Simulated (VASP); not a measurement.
## InP: excitons from the Bethe-Salpeter equation

Wanted: the lowest vertical excitons of InP and its absorption. The cell is of the zinc-blende type, one of the forms listed for this formula. The start is a cell from a database of measured crystal structures.

Program: VASP 6.6.1. Level of theory: LDA; plane waves and PAW (In_d_GW, P_GW), in the first sound run; inputs show where later runs differ. Results are calculated unless marked as measured.

The database entry behind the starting cell differs from later determinations by our own check (0.1 to 0.3 % short, probably kX units), so it need not match the best structure at ambient conditions.

**1. Set-up**

The structure is cubic, space group F-43m (No. 216). Conventional cell: a = 5.861 Å, b = 5.861 Å, c = 5.861 Å, α = 90.00°, β = 90.00°, γ = 90.00°. Nearest to In lie 4 P at 2.54 Å. Nearest to P lie 4 In at 2.54 Å. Farther neighbours are not listed.

Structure file:

```cif
data_structure
_symmetry_space_group_name_H-M 'F-43m'
_symmetry_Int_Tables_number 216
_cell_length_a 5.8610
_cell_length_b 5.8610
_cell_length_c 5.8610
_cell_angle_alpha 90.000
_cell_angle_beta 90.000
_cell_angle_gamma 90.000
_cell_volume 201.33
loop_
_atom_site_label
_atom_site_type_symbol
_atom_site_symmetry_multiplicity
_atom_site_Wyckoff_symbol
_atom_site_fract_x
_atom_site_fract_y
_atom_site_fract_z
_atom_site_occupancy
In1 In 4 a 0.00000 0.00000 0.00000 1
P1 P 4 c 0.25000 0.25000 0.25000 1
```

**2. Ground state**

The orbitals come from a self-consistent LDA run with a tight EDIFF and a narrow smearing. KPOINTS_OPT adds the bands along a path, which shows whether the mesh holds the band edges.

Contents of INCAR:

```
SYSTEM = InP
PREC = Accurate
ENCUT = 300
EDIFF = 1E-08
NELM = 100
ISMEAR = 0
SIGMA = 0.01
LREAL = .FALSE.
ALGO = Normal
GGA = CA
NBANDS = 15
LORBIT = 11
LWAVE = .TRUE.
LCHARG = .FALSE.
KPAR = 8
```

Contents of POSCAR:

```
InP
1.0
    0.0000000000      2.9305000000      2.9305000000
    2.9305000000      0.0000000000      2.9305000000
    2.9305000000      2.9305000000      0.0000000000
In P
1 1
Direct
    0.0000000000      0.0000000000      0.0000000000
    0.7500000000      0.7500000000      0.7500000000
```

Contents of KPOINTS:

```
Automatic mesh
0
Gamma
8 8 8
0 0 0
```

Contents of KPOINTS_OPT:

```
Line mode
12
Line-mode
Reciprocal
  0.00000000   0.00000000   0.00000000 GAMMA
  0.50000000   0.00000000   0.50000000 X

  0.50000000   0.00000000   0.50000000 X
  0.50000000   0.25000000   0.75000000 W

  0.50000000   0.25000000   0.75000000 W
  0.37500000   0.37500000   0.75000000 K

  0.37500000   0.37500000   0.75000000 K
  0.00000000   0.00000000   0.00000000 GAMMA

  0.00000000   0.00000000   0.00000000 GAMMA
  0.50000000   0.50000000   0.50000000 L

  0.50000000   0.50000000   0.50000000 L
  0.62500000   0.25000000   0.62500000 U

  0.62500000   0.25000000   0.62500000 U
  0.50000000   0.25000000   0.75000000 W

  0.50000000   0.25000000   0.75000000 W
  0.50000000   0.50000000   0.50000000 L

  0.50000000   0.50000000   0.50000000 L
  0.37500000   0.37500000   0.75000000 K

  0.62500000   0.25000000   0.62500000 U
  0.50000000   0.00000000   0.50000000 X
```

Potentials, in the order of the species: In_d_GW and P_GW (LDA family, release 64).

The run is started by

```
$ mpirun -np 8 vasp_std
```

What it wrote:

```text
[banner, memory and clock lines left out]
running    8 mpi-ranks, on    1 nodes
 distrk:  each k-point on    1 cores,    8 groups
 distr:  one band on    1 cores,    1 groups

 POSCAR found type information on POSCAR InP
 POSCAR found :  2 types and       2 ions
|                                                                             |
|           W    W    AA    RRRRR   N    N  II  N    N   GGGG   !!!           |
|           W    W   A  A   R    R  NN   N  II  NN   N  G    G  !!!           |
|           W    W  A    A  R    R  N N  N  II  N N  N  G       !!!           |
|           W WW W  AAAAAA  RRRRR   N  N N  II  N  N N  G  GGG   !            |
|           WW  WW  A    A  R   R   N   NN  II  N   NN  G    G                |
|           W    W  A    A  R    R  N    N  II  N    N   GGGG   !!!           |
|                                                                             |
|     For optimal performance we recommend to set                             |
|       NCORE = 2 up to number-of-cores-per-socket                            |
|     NCORE specifies how many cores store one orbital (NPAR=cpu/NCORE).      |
|     This setting can greatly improve the performance of VASP for DFT.       |
|     The default, NCORE=1 might be grossly inefficient on modern             |
|     multi-core architectures or massively parallel machines. Do your        |
|     Unfortunately you need to use the default for GW and RPA                |
|     calculations (for HF NCORE is supported but not extensively tested      |
|     yet).                                                                   |
|                                                                             |

 LDA part: xc-table for (Slater(with rela. corr.)+CA(PZ))
 , standard interpolation
 POSCAR, INCAR and KPOINTS ok, starting setup
 FFT: planning ... GRIDC
 FFT: planning ... GRID_SOFT
 FFT: planning ... GRID
 WAVECAR not read
 entering main loop
       N       E                     dE             d eps       ncg     rms          rms(c)
DAV:   1     0.102500962490E+03    0.10250E+03   -0.62583E+03  1092   0.192E+03
DAV:   2    -0.847023529836E+00   -0.10335E+03   -0.96755E+02  1441   0.450E+02
DAV:   3    -0.983484540335E+01   -0.89878E+01   -0.89633E+01  1464   0.107E+02
DAV:   4    -0.100409448417E+02   -0.20610E+00   -0.20602E+00  1340   0.174E+01
DAV:   5    -0.100547325077E+02   -0.13788E-01   -0.13787E-01  1505   0.485E+00    0.619E+00
DAV:   6    -0.966186055212E+01    0.39287E+00   -0.60753E-01  1543   0.299E+01    0.339E+00
DAV:   7    -0.961964654802E+01    0.42214E-01   -0.14989E-01  1500   0.485E+00    0.133E+00
DAV:   8    -0.961435083550E+01    0.52957E-02   -0.11132E-02  1361   0.370E+00    0.140E-01
DAV:   9    -0.961425766770E+01    0.93168E-04   -0.14176E-03  1509   0.170E+00    0.485E-02
DAV:  10    -0.961427048306E+01   -0.12815E-04   -0.10791E-04  1702   0.108E-01    0.177E-02
DAV:  11    -0.961427733029E+01   -0.68472E-05   -0.12664E-05  1437   0.862E-02    0.129E-02
DAV:  12    -0.961427679824E+01    0.53205E-06   -0.10231E-06  1487   0.214E-02    0.297E-03
DAV:  13    -0.961427681683E+01   -0.18599E-07   -0.86705E-08  1288   0.444E-03    0.347E-04
DAV:  14    -0.961427682278E+01   -0.59481E-08   -0.33317E-09  1032   0.181E-03
   1 F= -.96142768E+01 E0= -.96142768E+01  d E =-.318714E-31
 Start KPOINTS_OPT (optional k-point list driver)
k-point batch [1-29\120]
       N       E                     dE             ncg
DAV:   1     0.159579657996E+03   -0.11290E+05     1060
DAV:   2    -0.296988076430E+04   -0.31295E+04     1461
DAV:   3    -0.322319152616E+04   -0.25331E+03     1459
DAV:   4    -0.323058346916E+04   -0.73919E+01     1421
DAV:   5    -0.323094731185E+04   -0.36384E+00     1414
DAV:   6    -0.323096118244E+04   -0.13871E-01     1469
DAV:   7    -0.323096157163E+04   -0.38919E-03     1358
DAV:   8    -0.323096159568E+04   -0.24045E-04     1454
DAV:   9    -0.323096159781E+04   -0.21305E-05     1377
DAV:  10    -0.323096159792E+04   -0.11551E-06     1156
DAV:  11    -0.323096159793E+04   -0.69695E-08      978
[...]
k-point batch [117-120\120]
       N       E                     dE             ncg
DAV:   1     0.115950406084E+05   -0.19170E+04      156
DAV:   2     0.111732179559E+05   -0.42182E+03      201
DAV:   3     0.111415123875E+05   -0.31706E+02      180
DAV:   4     0.111405659754E+05   -0.94641E+00      201
DAV:   5     0.111405078412E+05   -0.58134E-01      201
DAV:   6     0.111405055046E+05   -0.23366E-02      210
DAV:   7     0.111405054382E+05   -0.66339E-04      193
DAV:   8     0.111405054343E+05   -0.38870E-05      203
DAV:   9     0.111405054342E+05   -0.10264E-06      185
DAV:  10     0.111405054342E+05   -0.69977E-08      185
 writing wavefunctions
```

The job ended after 4.6 s (8 MPI ranks of AMD EPYC 9R45, shared host; peak memory 0.98 GiB).

Lines that name or quote the potential files are left out of all logs, and their timing lines are given in words.

From OUTCAR (step 2):

```text
ion  position               nearest neighbor table
   1  0.000  0.000  0.000-   2 2.54   2 2.54   2 2.54   2 2.54
   2  0.750  0.750  0.750-   1 2.54   1 2.54   1 2.54   1 2.54

  LATTYP: Found a face centered cubic cell.
 ALAT       =     5.8610000000

 Subroutine GETGRP returns: Found 24 space group operations
 (whereof 24 operations were pure point group operations)

The static configuration has the point symmetry T_d .

 Found     29 irreducible k-points:

   k-points           NKPTS =     29   k-points in BZ     NKDIM =     29   number of bands    NBANDS=     15

   dimension x,y,z NGX =    24 NGY =   24 NGZ =   24
   dimension x,y,z NGXF=    48 NGYF=   48 NGZF=   48

   ENCUT  =  300.0 eV  22.05 Ry    4.70 a.u.   5.85  5.85  5.85*2*pi/ulx,y,z

   NELECT =      18.0000    total number of electrons

 k-points in reciprocal lattice and weights: Automatic mesh
   0.00000000  0.00000000  0.00000000       0.002
   0.12500000  0.00000000  0.00000000       0.016
   0.25000000  0.00000000  0.00000000       0.016
   0.37500000  0.00000000  0.00000000       0.016
   0.50000000  0.00000000  0.00000000       0.008
   0.12500000  0.12500000  0.00000000       0.012
   0.25000000  0.12500000  0.00000000       0.047
   0.37500000  0.12500000  0.00000000       0.047
   0.50000000  0.12500000  0.00000000       0.047
[...]
-0.37500000  0.50000000  0.12500000       0.023
  -0.25000000  0.50000000  0.25000000       0.012

 average (electrostatic) potential at core
       1 -74.6046       2 -75.5192

 E-fermi :   3.8075

 k-point     1 :       0.0000    0.0000    0.0000
  band No.  band energies     occupation
    ...
      5     -10.2888      2.00000
      6      -7.8216      2.00000
      7       3.7286      2.00000
      8       3.7286      2.00000
      9       3.7286      2.00000
     10       4.2315      0.00000
     11       7.6845      0.00000
     12       7.6845      0.00000
     13       7.6845      0.00000
     14      12.0104      0.00000
    ...

 k-point     2 :       0.1250    0.0000    0.0000
  band No.  band energies     occupation
    ...
      5     -10.2884      2.00000
      6      -7.6415      2.00000
      7       2.1220      2.00000
      8       3.5380      2.00000
      9       3.5380      2.00000
     10       5.2246      0.00000
     11       7.8300      0.00000
     12       7.9662      0.00000
     13       7.9662      0.00000
     14      12.4698      0.00000
    ...

 k-point     3 :       0.2500    0.0000    0.0000
  band No.  band energies     occupation
    ...
      5     -10.2861      2.00000
      6      -7.1376      2.00000
      7       0.2112      2.00000
      8       3.1582      2.00000
      9       3.1582      2.00000
     10       5.3489      0.00000
     11       8.3963      0.00000
     12       8.3963      0.00000
     13       8.8900      0.00000
     14      12.2331      0.00000
    ...

  Total       -0.4761797     -0.4761797     -0.4761797     -0.0000000      0.0000000      0.0000000
  in kB      -15.1574561    -15.1574561    -15.1574561     -0.0000000      0.0000000      0.0000000
  external PRESSURE =     -15.1574561 kB  Pullay stress =       0.0000000 kB

  energy-cutoff  :      300.00
  volume of cell :       50.33
      direct lattice vectors                 reciprocal lattice vectors
     0.000000000  2.930500000  2.930500000    -0.170619348  0.170619348  0.170619348
     2.930500000  0.000000000  2.930500000     0.170619348 -0.170619348  0.170619348
     2.930500000  2.930500000  0.000000000     0.170619348  0.170619348 -0.170619348

 POSITION                                       TOTAL-FORCE (eV/Angst)
 -----------------------------------------------------------------------------------
      0.00000      0.00000      0.00000         0.000000      0.000000      0.000000
      4.39575      4.39575      4.39575        -0.000000     -0.000000     -0.000000
 -----------------------------------------------------------------------------------
    total drift:                                0.000000      0.000000      0.000001

  FREE ENERGIE OF THE ION-ELECTRON SYSTEM (eV)
  ---------------------------------------------------
  free  energy   TOTEN  =        -9.6142768228 eV

  energy  without entropy=       -9.6142768228  energy(sigma->0) =       -9.61427682

 total charge
# of ion       s       p       d       f       tot
--------------------------------------------------
    1        0.803   0.723  10.070   0.020  11.615
    2        1.140   1.681   0.034   0.000   2.855
--------------------------------------------------
tot          1.943   2.404  10.103   0.020  14.470

[... 3 further parts left out ...]
```

This step gave:

```
free energy (TOTEN)               : -9.614 eV
Fermi energy                      : 3.808 eV
pressure                          : -1.516 GPa
least gap on mesh and path        : 0.5029 eV
least direct gap on mesh and path : 0.5029 eV
```

The highest empty bands on the path are converged less tightly, to about 0.1 eV. Electronic bands along the path, in eV, zero at the valence-band top; v1 is the highest filled band, c1 the lowest empty one:

```csv
point,v3,v2,v1,c1,c2,c3,c4
Γ,0.00,0.00,0.00,0.50,3.96,3.96,3.96
0.45 of the way,-3.09,-1.28,-1.28,2.48,2.95,5.94,5.94
X,-5.86,-2.36,-2.36,1.60,2.12,8.99,9.41
0.45 of the way,-5.81,-2.66,-2.66,2.39,2.84,7.75,7.75
W,-5.72,-3.01,-2.98,4.18,4.28,5.40,6.04
0.45 of the way,-5.71,-3.26,-2.48,3.12,4.31,6.13,6.67
K,-5.72,-3.37,-1.97,2.21,4.27,7.37,7.39
0.45 of the way,-4.17,-2.31,-0.70,2.78,4.74,5.01,5.03
Γ,0.00,0.00,0.00,0.50,3.96,3.96,3.96
0.45 of the way,-3.18,-0.50,-0.50,1.65,4.61,4.61,4.91
L,-5.83,-0.99,-0.99,1.32,4.70,4.70,6.90
0.45 of the way,-5.70,-2.39,-1.35,2.47,4.32,5.52,6.88
U,-5.72,-3.37,-1.97,2.21,4.27,7.37,7.39
0.45 of the way,-5.71,-3.29,-2.35,2.87,4.30,6.36,6.85
W,-5.72,-3.01,-2.98,4.18,4.28,5.40,6.04
0.55 of the way,-5.67,-2.59,-1.56,2.88,4.06,5.70,7.00
L,-5.83,-0.99,-0.99,1.32,4.70,4.70,6.90
0.45 of the way,-5.70,-2.39,-1.35,2.47,4.32,5.52,6.88
K,-5.72,-3.37,-1.97,2.21,4.27,7.37,7.39
jump to U,-5.72,-3.37,-1.97,2.21,4.27,7.37,7.39
0.55 of the way,-5.83,-2.74,-2.28,1.85,2.63,8.30,8.68
X,-5.86,-2.36,-2.36,1.60,2.12,8.99,9.41
```

Of the projections kept (In, P), the largest for each band there; the rest of the weight can lie on other orbitals:

```csv
point,v3,v2,v1,c1,c2,c3,c4
Γ,P 0.76,P 0.76,P 0.76,P 0.51,In 0.78,In 0.78,In 0.78
X,In 0.73,P 0.64,P 0.64,In 0.64,In 0.64,P 0.76,In 0.53
W,In 0.74,P 0.63,P 0.58,P 0.68,P 0.55,In 0.67,In 0.63
K,In 0.72,P 0.60,P 0.65,In 0.63,P 0.57,P 0.58,In 0.51
Γ,P 0.76,P 0.76,P 0.76,P 0.51,In 0.78,In 0.78,In 0.78
L,In 0.62,P 0.69,P 0.69,In 0.61,In 0.67,In 0.67,P 0.69
```

The electronic bands as a text plot (rows in eV, shown from -5.9 to 4.0 only):

```
    3.8 |++                    ++++              + +          +
    3.3 |  +        +                               +
    2.9 |   +++     +  +   +++                       +
    2.5 |   +  ++  +    + +   +             +++ +     +    ++  +
    2.1 |  + ++  +++     +     +           +   +          +  ++ +
    1.7 | +    ++++             +   ++++               + +     ++
    1.3 |                          +    +++             +
    0.9 |+                       +
    0.5 |                         +
    0.1 |*                      ****
   -0.3 |**                   ***   **
   -0.7 |  **                * * *    ***
   -1.2 | *                **   *  *     ****         *****
   -1.6 |    *            *                * *       * *   **
   -2.0 |  *  **        **    **    *         **    *     *  **
   -2.4 |   *   ****   *     *       *      *   *  *  *        **
   -2.8 |           ***     *                *   **  *     *   *
   -3.2 |             ******                  *******       ***
   -3.6 |    *                *
   -4.0 |                    *        *
   -4.4 |     *                        *
   -4.8 |      *            *
   -5.3 |       *         **            *
   -5.7 |        *********               ************************
         Γ       X    W  K        Γ      L     U  W     L   K|U X
```

The cell has a gap of 0.503 eV on mesh and path. Spin-orbit coupling is left out, which can shift or reorder these edges.

**3. Empty bands**

ALGO = Exact makes the empty bands from the converged ground state in one step. LOPTICS writes the k-derivatives of the orbitals (WAVEDER), which give the long-wavelength limit of the screening.

Contents of INCAR:

```
SYSTEM = InP
PREC = Accurate
ENCUT = 300
ISMEAR = 0
SIGMA = 0.01
LREAL = .FALSE.
GGA = CA
NBANDS = 120
ALGO = Exact
NELM = 1
LWAVE = .TRUE.
LCHARG = .FALSE.
LOPTICS = .TRUE.
NEDOS = 1000
CSHIFT = 0.1
```

POSCAR is that of step 2.

KPOINTS is that of step 2.

The run is started by

```
$ mpirun -np 8 vasp_std
```

What it wrote:

```text
[banner, memory and clock lines left out]
running    8 mpi-ranks, on    1 nodes
 distrk:  each k-point on    8 cores,    1 groups
 distr:  one band on    1 cores,    8 groups

 POSCAR found type information on POSCAR InP
 POSCAR found :  2 types and       2 ions
 [... a notice as in an earlier step ...]

 LDA part: xc-table for (Slater(with rela. corr.)+CA(PZ))
 , standard interpolation
 found WAVECAR, reading the header
  number of bands has changed, file:    15 present:   120
  trying to continue reading WAVECAR, but it might fail
 POSCAR, INCAR and KPOINTS ok, starting setup
 FFT: planning ... GRIDC
 FFT: planning ... GRID_SOFT
 FFT: planning ... GRID
 reading WAVECAR
 random initialization beyond band           15
 the WAVECAR file was read successfully
 initial charge from wavefunction
 entering main loop
       N       E                     dE             d eps       ncg     rms          rms(c)
DIA:   1    -0.961427682416E+01   -0.96143E+01    0.00000E+00     0   0.000E+00
   1 F= -.96142768E+01 E0= -.96142768E+01  d E =-.281790E-25
 writing wavefunctions
 optical routines
 imaginary and real dielectric function
 recalculating local potential from charge density
 direction            1
 direction            2
 direction            3
```

Elapsed: 4.6 s, on 8 MPI ranks; peak memory 1 GiB.

From OUTCAR (step 3):

```text
The static configuration has the point symmetry T_d .

 Found     29 irreducible k-points:

   k-points           NKPTS =     29   k-points in BZ     NKDIM =     29   number of bands    NBANDS=    120

   NELECT =      18.0000    total number of electrons

 E-fermi :   3.7983

 k-point     1 :       0.0000    0.0000    0.0000
  band No.  band energies     occupation
    ...
      5     -10.2888      2.00000
      6      -7.8216      2.00000
      7       3.7286      2.00000
      8       3.7286      2.00000
      9       3.7286      2.00000
     10       4.2315      0.00000
     11       7.6844      0.00000
     12       7.6844      0.00000
     13       7.6844      0.00000
     14      12.0104      0.00000
    ...

 k-point     2 :       0.1250    0.0000    0.0000
  band No.  band energies     occupation
    ...
      5     -10.2884      2.00000
      6      -7.6416      2.00000
      7       2.1220      2.00000
      8       3.5380      2.00000
      9       3.5380      2.00000
     10       5.2246      0.00000
     11       7.8300      0.00000
     12       7.9662      0.00000
     13       7.9662      0.00000
     14      12.4698      0.00000
    ...

  Total       -0.4762987     -0.4762987     -0.4762987     -0.0000000      0.0000000     -0.0000000
  in kB      -15.1612414    -15.1612414    -15.1612414     -0.0000000      0.0000000     -0.0000000
  external PRESSURE =     -15.1612414 kB  Pullay stress =       0.0000000 kB

  FREE ENERGIE OF THE ION-ELECTRON SYSTEM (eV)
  ---------------------------------------------------
  free  energy   TOTEN  =        -9.6142768242 eV

  energy  without entropy=       -9.6142768242  energy(sigma->0) =       -9.61427682

 plasma frequency squared (from intraband transitions) (eV^2)
  --------------------------------------------------------------------------------------
       0.000       0.000      -0.000
       0.000       0.000       0.000
      -0.000       0.000       0.000

[... 12 parts as in an earlier step ...]

[... 1 further part left out ...]
```

The gap is read on the k-mesh alone, so it is an upper bound where the band edges lie off the mesh.

This step gave:

```yaml
gap_on_the_k_mesh: 0.5029 eV
least_direct_gap_on_the_k_mesh: 0.5029 eV
```

WAVECAR now holds 120 bands for 18 electrons. Its independent-particle dielectric tensor has xx, yy, zz = 22.5, 22.5, 22.5 on this mesh, which isn't tested for convergence in mesh or bands and lacks local fields.

(Part 1 of 4 ends here.)

[Lines on the potential files, build, host, timing and source positions are cut from VASP's logs without a mark.]

[Logs are printed without paths, hosts, clocks, repeated set-up lines and the standing remarks that a program may print on its own settings, such as how far it seeks lower states.]

[Hosts, paths, dates, database ids (printed as entryN), source tags and the programs' standing remarks are cut or masked in the printed files.]

[Pressures printed for these runs are not shown converged in the cutoff: they can be off by several GPa and have the wrong sign.]

[In band tables of VASP the shares of atoms and orbitals are scaled to a sum of 1 inside the atoms' spheres.]
